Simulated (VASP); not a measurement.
# HI2O (P1) in VASP: single point with r2SCAN

Aim: the single point of HI2O with r2SCAN.

Everything below comes from runs of VASP 6.6.1. Logs are shortened: lines on timing, memory, paths and dates and some standing lists are left out, and cuts for length are marked.

## (1) The crystal as given

The typed cell holds 8 atoms: a = 3.643 Å, b = 7.476 Å, c = 7.059 Å, α = 74.84°, β = 90.20°, γ = 103.96°.

The cell was built by a generator and needn't be a form met in nature.

## (2) Single point, r2SCAN

POSCAR

```
HI2O
1.0
    0.0045982500      3.6433139700      0.0079027800
    7.2530289300     -1.8125481200     -0.0160854200
    1.8842647300     -0.0123805200     -6.8031750100
H I O
2 4 2
Direct
    0.9991400000      0.9925800000      0.7057660000
    0.9823180000      0.0032390000      0.2888160000
    0.1738930000      0.2669790000      0.9328860000
    0.8712730000      0.7516530000      0.0705100000
    0.1373270000      0.3153250000      0.4144660000
    0.8196820000      0.6971990000      0.5793760000
    0.5061330000      0.9947090000      0.6997920000
    0.5113550000      0.9952180000      0.2854160000
```

INCAR.step1

```
PREC     = Accurate       # precision mode
ENCUT    = 520            # plane-wave cutoff, eV
ISMEAR   = -1             # smearing method
SIGMA    = 0.1            # smearing width, eV
LREAL    = F              # projectors in reciprocal space
LASPH    = T              # aspherical terms in the spheres
NELM     = 100            # most SCF steps
NBANDS   = 31             # bands
GGA      = PE             # functional
ALGO     = Normal         # electronic algorithm
EDIFF    = 1E-4           # SCF threshold, eV
LWAVE    = T              # write WAVECAR
LCHARG   = F              # write CHGCAR
```

INCAR.step2

```
PREC     = Accurate       # precision mode
ENCUT    = 520            # plane-wave cutoff, eV
EDIFF    = 1E-6           # SCF threshold, eV
ISMEAR   = -1             # smearing method
SIGMA    = 0.1            # smearing width, eV
LREAL    = F              # projectors in reciprocal space
LASPH    = T              # aspherical terms in the spheres
NELM     = 100            # most SCF steps
ALGO     = Normal         # electronic algorithm
ISIF     = 2              # what is computed and relaxed
LWAVE    = F              # write WAVECAR
LCHARG   = F              # write CHGCAR
METAGGA  = R2SCAN         # meta-GGA
LMIXTAU  = T            
NBANDS   = 31             # bands
ISTART   = 1
```

KPOINTS

```
Automatic mesh
0
Gamma
  5 3 3
  0.5 0.5 0
```

Potentials or basis: VASP PAW PBE potentials, release 64 (H, I, O).

The run is started by

```sh
cat potpaw_PBE.64/H/POTCAR potpaw_PBE.64/I/POTCAR potpaw_PBE.64/O/POTCAR > POTCAR
cp INCAR.step1 INCAR
mpirun -np 1 vasp_std > vasp.out
cp INCAR.step2 INCAR
mpirun -np 1 vasp_std > vasp.out
```

OUTCAR:

```text
PREC = Accurate
   ENCUT = 520
   EDIFF = 1E-6
   ISMEAR = -1
   LREAL = F
   LASPH = T
   NELM = 100
   ISIF = 2
   METAGGA = R2SCAN
   ISTART = 1

 ion  position               nearest neighbor table
   1  0.999  0.993  0.706-
   2  0.982  0.003  0.289-
   3  0.174  0.267  0.933-   5 3.52
   4  0.871  0.752  0.071-   6 3.51
   5  0.137  0.315  0.414-   3 3.52
   6  0.820  0.697  0.579-   4 3.51
   7  0.506  0.995  0.700-
   8  0.511  0.995  0.285-

  LATTYP: Found a triclinic cell.
 ALAT       =     7.4760964472
 B/A-ratio  =     0.9442502189
 C/A-ratio  =     0.4873299145
 COS(alpha) =     0.0035073127
 COS(beta)  =     0.2412252504
 COS(gamma) =     0.2614537983

  Lattice vectors:

 A1 = (  -7.2530289300,   1.8125481200,   0.0160854200)
 A2 = (  -1.8842647300,   0.0123805200,   6.8031750100)
 A3 = (   0.0045982500,   3.6433139700,   0.0079027800)

Analysis of symmetry for initial positions (statically):
=====================================================================
 Subroutine PRICEL returns:
 Original cell was already a primitive cell.

 Routine SETGRP: Setting up the symmetry group for a
 triclinic supercell.

 Subroutine GETGRP returns: Found  1 space group operations
 (whereof  1 operations were pure point group operations)
 out of a pool of  2 trial point group operations.

The static configuration has the point symmetry C_1 .

Analysis of symmetry for dynamics (positions and initial velocities):
=====================================================================
 Subroutine PRICEL returns:
 Original cell was already a primitive cell.

 Routine SETGRP: Setting up the symmetry group for a
 triclinic supercell.

 Subroutine GETGRP returns: Found  1 space group operations
 (whereof  1 operations were pure point group operations)
 out of a pool of  2 trial point group operations.

The dynamic configuration has the point symmetry C_1 .

 Subroutine INISYM returns: Found  1 space group operations
 (whereof  1 operations are pure point group operations),
 and found     1 'primitive' translations

----------------------------------------------------------------------------------------

                                     Primitive cell

  volume of cell :     179.7469

  direct lattice vectors                    reciprocal lattice vectors
     0.004598250  3.643313970  0.007902780     0.068601376  0.274348670  0.018501152
     7.253028930 -1.812548120 -0.016085420     0.137893940 -0.000256881  0.038192736
     1.884264730 -0.012380520 -6.803175010    -0.000246347  0.000319299 -0.147059003

  length of vectors
     3.643325443  7.476096447  7.059305707     0.283400131  0.143085603  0.147059556

  position of ions in fractional coordinates (direct lattice)
     0.999140000  0.992580000  0.705766000
     0.982318000  0.003239000  0.288816000
     0.173893000  0.266979000  0.932886000
     0.871273000  0.751653000  0.070510000
     0.137327000  0.315325000  0.414466000
     0.819682000  0.697199000  0.579376000
     0.506133000  0.994709000  0.699792000
     0.511355000  0.995218000  0.285416000

  ion indices of the primitive-cell ions
   primitive index   ion index
                 1           1
                 2           2
                 3           3
                 4           4
                 5           5
                 6           6
                 7           7
                 8           8

----------------------------------------------------------------------------------------

 KPOINTS: Automatic mesh

Automatic generation of k-mesh.
 Grid dimensions read from file:
 generate k-points for:    5    3    3

 Generating k-lattice:

  Cartesian coordinates                     Fractional coordinates (reciprocal lattice)
     0.013720275  0.054869734  0.003700230     0.200000000 -0.000000000  0.000000000
     0.045964647 -0.000085627  0.012730912     0.000000000  0.333333333  0.000000000
    -0.000082116  0.000106433 -0.049019668    -0.000000000  0.000000000  0.333333333

  Length of vectors
     0.056680026  0.047695201  0.049019852

  Shift w.r.t. Gamma in fractional coordinates (k-lattice)
     0.500000000  0.500000000  0.000000000

 Subroutine IBZKPT returns following result:
 ===========================================

 Found     23 irreducible k-points:

 Following reciprocal coordinates:
            Coordinates               Weight
  0.100000  0.166667  0.000000      2.000000
  0.300000  0.166667  0.000000      2.000000
  0.500000  0.166667  0.000000      2.000000
 -0.300000  0.166667  0.000000      2.000000
 -0.100000  0.166667  0.000000      2.000000
  0.100000  0.500000  0.000000      2.000000
[... 15 lines left out ...]
 -0.300000 -0.166667  0.333333      2.000000
 -0.100000 -0.166667  0.333333      2.000000
   k-points           NKPTS =     23   k-points in BZ     NKDIM =     23   number of bands    NBANDS=     31
   number of dos      NEDOS =    301   number of ions     NIONS =      8
   total plane-waves  NPLWV =  84672
   dimension x,y,z NGX =    28 NGY =   56 NGZ =   54
   dimension x,y,z NGXF=    56 NGYF=  112 NGZF=  108
   ions per type =               2   4   2
   NGX,Y,Z   is equivalent  to a cutoff of  12.78, 12.45, 12.72 a.u.
   NGXF,Y,Z  is equivalent  to a cutoff of  25.55, 24.91, 25.43 a.u.
 SYSTEM =  unknown system
   PREC   = accura    normal or accurate (medium, high low for compatibility)
   ISTART =      1    job   : 0-new  1-cont  2-samecut
   ICHARG =      0    charge: 1-file 2-atom 10-const
   ISPIN  =      1    spin polarized calculation?
   LNONCOLLINEAR =      F non collinear calculations
   LSORBIT =      F    spin-orbit coupling
   LASPH  =      T    aspherical Exc in radial PAW
   ENCUT  =  520.0 eV  38.22 Ry    6.18 a.u.   6.77 13.90 13.13*2*pi/ulx,y,z
   NELM   =    100;   NELMIN=  2; NELMDL=  0     # of ELM steps
   EDIFF  = 0.1E-05   stopping-criterion for ELM
   LREAL  =      F    real-space projection
   EDIFFG = 0.1E-04   stopping-criterion for IOM
   NSW    =      0    number of steps for IOM
   IBRION =     -1    ionic relax: 0-MD 1-quasi-New 2-CG
   NFREE  =      0    steps in history (QN), initial steepest desc. (CG)
   ISIF   =      2    stress and relaxation
   ISYM   =      2    0-nonsym 1-usesym 2-fastsym
   POTIM  = 0.5000    time-step for ionic-motion
   TEBEG  =    0.0;   TEEND  =   0.0 temperature during run
   PSTRESS=    0.0 pullay stress
   NELECT =      42.0000    total number of electrons
   NUPDOWN=      -1.0000    fix difference up-down
   EMIN   =  10.00;   EMAX   =-10.00  energy-range for DOS
   EFERMI =   0.00;   METHOD = LEGACY
   ISMEAR =    -1;   SIGMA  =   0.10  broadening in eV -4-tet -1-fermi 0-gaus
   EFERMI_NEDOS =   21; number of points for ismear=-14 and -15
   IALGO  =     38    algorithm
   IMIX   =      4    mixing-type and parameters
     AMIX     =   0.40;   BMIX     =  1.00
     AMIX_MAG =   1.60;   BMIX_MAG =  1.00
  volume/ion in A,a.u.               =      22.47       151.62
  Fermi-wavevector in a.u.,A,eV,Ry     =   1.008333  1.905474 13.833536  1.016736
  Thomas-Fermi vector in A             =   2.141194
   LORBIT       =      0    0 simple, 1 ext, 2 COOP (PROOUT), +10 PAW based schemes
   METAGGA = R2SCAN    functional components
   LHFCALC =     F    Hartree Fock is set to
   AEXX    =    0.0000 exact exchange contribution
   IVDW    =     0    specifies the selected vdW correction
   LEPSILON=     F    determine dielectric tensor
   LRPA    =     F    only Hartree local field effects (RPA)
 non-spin polarized calculation
  energy-cutoff  :      520.00
  volume of cell :      179.75
 maximum number of plane-waves:      4850
   NGX = 13   NGY = 27   NGZ = 27

 number of electron      42.0000001 magnetization

 Free energy of the ion-electron system (eV)
  ---------------------------------------------------
  ext. energy  EPLUGINS =         0.00000000
  ---------------------------------------------------
  free energy    TOTEN  =      -108.39741456 eV

  energy without entropy =     -108.00993946  energy(sigma->0) =     -108.20367701

 E-fermi :   2.6969     XC(G=0):  -9.4199

 val. band max:        2.6905321945   @ k =  -0.1000   0.1667   0.0000
 cond. band min:       2.7006252803   @ k =  -0.3000  -0.1667   0.3333
 fundamental gap:      0.0100930858
 Fermi energy:         2.6969019960

 k-point     1 :       0.1000    0.1667    0.0000
  band No.  band energies     occupation
      1     -14.4957      2.00000
      2     -14.2333      2.00000
      3     -10.5403      2.00000
      4      -9.9507      2.00000
      5      -9.6644      2.00000
      6      -9.4264      2.00000
[... 23 lines left out ...]
     30      11.5051      0.00000
     31      11.7363      0.00000

 k-point     2 :       0.3000    0.1667    0.0000
  band No.  band energies     occupation
      1     -14.3482      2.00000
      2     -14.1309      2.00000
      3     -10.1792      2.00000
      4      -9.8246      2.00000
      5      -9.3631      2.00000
      6      -9.1020      2.00000
[... 23 lines left out ...]
     30      11.0144      0.00000
     31      11.1562      0.00000

 k-point     3 :       0.5000    0.1667    0.0000
  band No.  band energies     occupation
      1     -14.2529      2.00000
      2     -14.0648      2.00000
      3      -9.9562      2.00000
      4      -9.6916      2.00000
      5      -9.1369      2.00000
      6      -8.8993      2.00000
[... 23 lines left out ...]
     30      10.8669      0.00000
     31      11.4085      0.00000

 k-point     4 :      -0.3000    0.1667    0.0000
  band No.  band energies     occupation
      1     -14.3496      2.00000
      2     -14.1309      2.00000
      3     -10.2609      2.00000
      4      -9.6963      2.00000
      5      -9.3426      2.00000
      6      -9.1438      2.00000
[... 23 lines left out ...]
     30      11.0101      0.00000
     31      11.6726      0.00000

 k-point     5 :      -0.1000    0.1667    0.0000
  band No.  band energies     occupation
      1     -14.4969      2.00000
      2     -14.2333      2.00000
      3     -10.5421      2.00000
      4      -9.9270      2.00000
      5      -9.6567      2.00000
      6      -9.4503      2.00000
[... 23 lines left out ...]
     30      11.3797      0.00000
     31      11.8176      0.00000
[... 508 lines left out ...]
     30      11.4091      0.00000
     31      11.5185      0.00000

 k-point    21 :       0.5000   -0.1667    0.3333
  band No.  band energies     occupation
      1     -14.2447      2.00000
      2     -14.0736      2.00000
      3      -9.8019      2.00000
      4      -9.5367      2.00000
      5      -9.3552      2.00000
      6      -9.0983      2.00000
[... 23 lines left out ...]
     30      11.0345      0.00000
     31      11.2656      0.00000

 k-point    22 :      -0.3000   -0.1667    0.3333
  band No.  band energies     occupation
      1     -14.3332      2.00000
      2     -14.1467      2.00000
      3      -9.9980      2.00000
      4      -9.7321      2.00000
      5      -9.6147      2.00000
      6      -9.2188      2.00000
[... 23 lines left out ...]
     30      11.2581      0.00000
     31      11.4201      0.00000

 k-point    23 :      -0.1000   -0.1667    0.3333
  band No.  band energies     occupation
      1     -14.4706      2.00000
      2     -14.2596      2.00000
      3     -10.3795      2.00000
      4      -9.9901      2.00000
      5      -9.8228      2.00000
      6      -9.4642      2.00000
[... 23 lines left out ...]
     30      11.6089      0.00000
     31      11.8895      0.00000

------------------------ aborting loop because EDIFF is reached ----------------------------------------

  FORCE on cell =-STRESS in cart. coord.  units (eV):
  Direction    XX          YY          ZZ          XY          YZ          ZX
  --------------------------------------------------------------------------------------
  -------------------------------------------------------------------------------------
  Total       -1.2440822    -17.1850640     -3.5451004      0.8204006      0.3288771      0.5424823
  in kB      -11.0891517   -153.1794091    -31.5993230      7.3126571      2.9314528      4.8354271
  external PRESSURE =     -65.2892946 kB  Pullay stress =       0.0000000 kB

 VOLUME and BASIS-vectors are now :
 -----------------------------------------------------------------------------
  energy-cutoff  :      520.00
  volume of cell :      179.75
      direct lattice vectors                 reciprocal lattice vectors
     0.004598250  3.643313970  0.007902780     0.068601376  0.274348670  0.018501152
     7.253028930 -1.812548120 -0.016085420     0.137893940 -0.000256881  0.038192736
     1.884264730 -0.012380520 -6.803175010    -0.000246347  0.000319299 -0.147059003

 POSITION                                       TOTAL-FORCE (eV/Angst)
 -----------------------------------------------------------------------------------
      8.53366      1.83234     -4.80952        -0.102886     -0.349338      0.163571
      0.57222      3.56945     -1.95715        -0.006075     -1.890366     -0.075507
      3.69501      0.13808     -6.34951         0.173761      0.108114      0.053962
      5.58863      1.81104     -0.48490        -0.127436     -0.061491      0.039351
      3.06866     -0.07635     -2.82367        -0.297421     -0.075800     -0.141781
      6.15227      1.71548     -3.94633         0.393128     -0.239394      0.069042
      8.53557      0.03238     -4.77281        -0.020034      0.539855     -0.173218
      7.75850      0.05561     -1.95370        -0.013037      1.968420      0.064580
 -----------------------------------------------------------------------------------
    total drift:                                0.000098      0.000029     -0.000399

  FREE ENERGIE OF THE ION-ELECTRON SYSTEM (eV)
  ---------------------------------------------------
  free  energy   TOTEN  =      -108.3974145589 eV

  energy  without entropy=     -108.0099394582  energy(sigma->0) =     -108.20367701
```

Run time: 7.8 min. Hardware: 1 thread of Intel Xeon Platinum 8488C (Sapphire Rapids), shared host; peak memory 0.36 GiB.

Results:

```
Free energy            : -108.3974 eV
Pressure               : -6.5 GPa
Largest force          : 1.970 eV/Å
Band gap on the k mesh : none (metal or under the smearing width)
```

Forces in eV/Å, atoms in the order of the input:
```
H   -0.103 -0.349  0.164
H   -0.006 -1.890 -0.076
I    0.174  0.108  0.054
I   -0.127 -0.061  0.039
I   -0.297 -0.076 -0.142
I    0.393 -0.239  0.069
O   -0.020  0.540 -0.173
O   -0.013  1.968  0.065
```

Caveat: the PAW data sets were made with another functional, which shifts forces and pressure a little. Spin-orbit coupling is left out, which matters for the levels of I.
